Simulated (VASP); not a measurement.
A cell of SrTe (rock salt) near equilibrium:

```xyz
2
Lattice="0.0000 3.3618 3.3618 3.3618 0.0000 3.3618 3.3618 3.3618 0.0000" Properties=species:S:1:pos:R:3 pbc="T T T"
Sr     0.0000     0.0000     0.0000
Te     3.3618     3.3618     3.3618
```

Calculation: PBE GGA, VASP's PBE PAW potentials (set 64) (plane waves; VASP).

Unless said otherwise, spin-orbit coupling is left out, though it shifts the bands of the heavy elements here.

| run | ΔE (meV/atom) | σxx | σyy | σzz | largest shear component, with its sign (GPa) | largest force (eV/Å) | gap (eV) |
|---|---|---|---|---|---|---|---|
| as it is | 0.0 | 0.01 | 0.01 | 0.01 | 0.00 | 0.000 | 1.77 |
| after one change | 0.6 | 0.46 | 0.12 | 0.46 | 0.00 | 0.000 | 1.74 |
Stress is in GPa, positive when the cell is compressed; gaps are those on the k-mesh, and 0.00 means metallic.

**Question.** What was changed between the two runs?
A) uniaxial strain of +0.5 % along y
B) biaxial strain of -0.5 % in the xz plane
C) atom 2 (Te) moved by -0.200 Å along x
D) atom 2 (Te) moved by 0.200 Å along y

**Answer.** B, biaxial strain of -0.5 % in the xz plane

The compound is SrTe in the rock salt structure.
